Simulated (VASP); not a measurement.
Take ZnTe (zinc blende), without spin-orbit terms, in VASP with PAW potentials, and its band gap. mBJ is a potential without an energy functional, so only the levels count.

**Question.** One run gives 1.83 eV. Which level is it?
A. PBE-D4 (own cell)
B. HSEsol (PBE cell)
C. mBJ (TB09) (PBE cell)
D. PBE (own cell)

**Answer.** B, HSEsol (PBE cell).  The others give 1.06 (PBE (own cell)), 1.28 (PBE-D4 (own cell)), 2.28 (mBJ (TB09) (PBE cell)).

Only levels that ran to the end are used. Left out are those held back, those with too coarse a band path, GW runs whose mesh misses a band edge, hybrids' fits of cells that aren't cubic and levels without matching references; a question may draw on a part of the rest.

The compound is ZnTe in the zinc blende structure.
